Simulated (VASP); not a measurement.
**HoN: single point with PBE**

The system is HoN.

```
CELL_PARAMETERS angstrom
0.00000 2.43744 2.43744
2.43744 0.00000 2.43744
2.43744 2.43744 0.00000
ATOMIC_POSITIONS crystal
Ho 0.00000 0.00000 0.00000
N 0.50000 0.50000 0.50000
```

The cell comes from a database or a generator and needn't be the stable form of this composition.

```yaml
Program: VASP 6.6.1
Task: single point
Functional: PBE
Potentials_or_basis: VASP PAW PBE potentials, release 64 (Ho, N)
Cutoff: 520 eV
k_mesh: 12 × 12 × 12
Occupations: fermi-dirac, width 0.05 eV
Spin: collinear spin, typed start
Starting_moments: "[4.0, 0.0] μB"
Dipole_correction: no
Further_INCAR_settings: ALGO = Normal; EDIFF = 1e-06; NBANDS = 24
```

```json
{"Pressure": "0.5 GPa", "Band gap on the k mesh": "none (metal or under the smearing width)", "Net moment": "3.99 μB per cell", "Site moments": "Ho +3.80; N +0.08 μB", "Valence electrons inside the program's atomic spheres": "Ho 18.50; N 3.65"}
```

Levels at points of the mesh, in eV from the Fermi level:
Spin up:
```
           k point  band 11  band 12  band 13  band 14  band 15  band 16  band 17  band 18  band 19  band 20
(0.00, 0.00, 0.00)    -3.05    -2.54     0.16     0.16     0.16     3.12     3.12     3.12     3.51     5.33
(0.50, 0.00, 0.00)    -2.65    -2.62    -2.60    -2.60    -2.39     5.66     6.66     6.66     6.94    10.79
(0.50, 0.50, 0.00)    -2.63    -2.37    -1.83    -0.40    -0.40    -0.01     7.31     7.34     8.52     8.52
```
Spin down:
```
           k point  band 9  band 10  band 11  band 12  band 13  band 14
(0.00, 0.00, 0.00)   -0.81     0.90     0.90     0.90     1.14     1.14
(0.50, 0.00, 0.00)   -0.66    -0.16    -0.14    -0.14     0.70     0.70
(0.50, 0.50, 0.00)   -0.57    -0.19     0.19     0.19     0.25     0.71
```

Run time: 5.6 min on 1 thread of Intel(R) Xeon(R) Platinum 8259CL CPU @ 2.50GHz (Skylake/Cascade Lake) (shared host), peak memory 0.25 GiB.

Caveat: the magnetic or orbital state may not be the lowest; spin-orbit coupling is left out, which moves the levels of the heavy elements; without U or exact exchange the f levels are misplaced, which can shift volumes. The state reached can hang on the start; a lower one may exist.
